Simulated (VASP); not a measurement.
An input for the unnamed code (written as the equivalent of a VASP run, and not itself run):

Unnamed-code input:
```yaml
crystal:
  lattice:
    - [4.2321955, 0.0000000, 0.0000000]
    - [-2.1160977, 3.6651886, 0.0000000]
    - [0.0000000, 0.0000000, 6.8738984]
  atoms:
    - { symbol: Mg, position: [0.0000000, 1.0000000, 0.5000000] }
    - { symbol: Mg, position: [0.0000000, 0.0000000, 0.0000000] }
    - { symbol: Te, position: [0.3333330, 0.6666670, 0.2500000] }
    - { symbol: Te, position: [0.6666670, 0.3333330, 0.7500000] }
kpoints:
  mp_grid: { grid: [6, 6, 3] }
hamiltonian:
  xc: pbe
  pseudopotentials: { kind: paw }
scf:
  occupations: { method: gaussian, width: 0.05 }
  max_iter: 100
output: { forces: true, stress: true, eigenvalues: true }
```

Question: Write the VASP files for the same calculation (PBE).

Answer: One answer among several that fit: 
POSCAR:
```
MgTe
1
    4.2321954757    -0.0000000000     0.0000000000
   -2.1160977378     3.6651885943    -0.0000000000
   -0.0000000000     0.0000000000     6.8738984004
Mg Te
2 2
Direct
  0.0000000000   1.0000000000   0.5000000000
  0.0000000000   0.0000000000   0.0000000000
  0.3333330000   0.6666670000   0.2500000000
  0.6666670000   0.3333330000   0.7500000000
```

KPOINTS:
```
kpoints
0
Gamma
  6 6 3
```

INCAR:
```
ISMEAR = 0
PREC = Accurate
LCHARG = T
ALGO = Normal
GGA = PE   ! PBE
EDIFF = 1E-6   ! SCF stop (eV)
SIGMA = 0.05   ! width (eV)
SYSTEM = MgTe
LASPH = T
LREAL = F   ! projection in real space or not
LMAXMIX = 4
ENCUT = 400
LWAVE = F
NELM = 100   ! most electronic steps
```

POTCAR, in this order: Mg Te (PBE.64 set). Program: vasp_std.

The two are equivalent in intent, not identical: each code has its own PAW files, so the cut-off isn't converted (ENCUT is set for VASP's; basis.ecutwfc is left out, and the unnamed code then takes the one that its files recommend); the unnamed code stops its SCF on the density residual and VASP on the energy change (EDIFF).

The structure comes from a computed database's MgTe entry (P6_3/mmc); how it stands against other phases isn't given here. It was relaxed first.
